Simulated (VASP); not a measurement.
# BeI2 (1T (CdI2) bulk): one LDA single-point calculation in two programs

```xyz
3
Lattice="3.8331 0.0000 0.0000 -1.9165 3.3195 0.0000 0.0000 0.0000 6.6576" Properties=species:S:1:pos:R:3 pbc="T T T"
Be    0.0000    0.0000    0.0000
I     0.0000    2.2130    1.5152
I     1.9165    1.1065    5.1425
```

Each program uses its own PAW datasets. VASP's cell holds 16 valence electrons and the unnamed code's 36. LDA means the Perdew–Zunger form with relativistic exchange in VASP and the Perdew–Wang form in the unnamed code. The unnamed code's stress includes a Pulay correction; VASP's doesn't.

Cutoffs: 520 eV in VASP, 420 eV in the unnamed code. k meshes: 12×12×4 and 12×12×4.

```
                                VASP    unnamed
gap between bands v and c    2.38 eV    2.39 eV
         least direct gap    2.94 eV    2.95 eV
                 pressure   -2.3 GPa   -2.4 GPa
            largest force  0.24 eV/Å  0.25 eV/Å
```

Band v is the last that the valence electrons fill when counted band by band, and c is the next. Levels in eV from the top of v, the unnamed code:

| point | v−1 | v | c | c+1 |
| --- | --- | --- | --- | --- |
| Γ | -0.22 | -0.22 | 3.58 | 3.93 |
| M | -1.16 | -0.43 | 2.54 | 4.28 |
| K | -1.54 | -1.54 | 2.95 | 6.42 |
| A | -0.22 | -0.22 | 3.92 | 4.53 |
| L | -0.99 | -0.67 | 2.43 | 4.47 |
| H | -0.75 | -0.75 | 3.99 | 4.85 |

VASP:

```
point    v−1      v     c   c+1
    Γ  -0.22  -0.22  3.60  3.92
    M  -1.17  -0.44  2.52  4.26
    K  -1.54  -1.54  2.93  6.40
    A  -0.23  -0.23  3.91  4.50
    L  -0.99  -0.67  2.42  4.45
    H  -0.75  -0.75  3.98  4.83
```

Forces (eV/Å), VASP:

```csv
atom,Fx,Fy,Fz
Be,0.000,0.000,0.000
I,0.000,0.000,-0.240
I,0.000,0.000,0.240
```

unnamed code:

```
atom     Fx     Fy      Fz
  Be  0.000  0.000   0.000
   I  0.000  0.000  -0.250
   I  0.000  0.000   0.250
```

Timing: the LDA single point behind this (3 atoms in its input) took 68 s of wall time on one MPI rank of Intel Xeon Platinum 8488C. The command was `mpirun -np 1 vasp_std`. The host was shared with other jobs.
